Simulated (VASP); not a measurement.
Input:

```
CELL_PARAMETERS angstrom
      1.25631     0.72533     3.85777
     -1.25631     0.72533     3.85777
      0.00000    -1.45066     3.85777
ATOMIC_POSITIONS crystal
  B  0.99954 0.99954 0.99954
  N  0.33289 0.33289 0.33289
```

The numbers are results of PBE GGA, VASP's PBE PAW potentials (set 64) (plane waves; VASP), not measurements. Run with 500 eV cut-off, Gaussian smearing of 0.050 eV, potentials B N.

Question: Estimate the band gap (along the path) with the smallest direct gap where there is one.

Answer: 
The band gap (along the path) comes out as 4.47 eV and the smallest direct gap (along the path) comes out as 4.66 eV.

The structure comes from a computed database's BN entry (R3m); how it stands against other phases isn't given here. It was relaxed first, which changed the volume by +15 %.
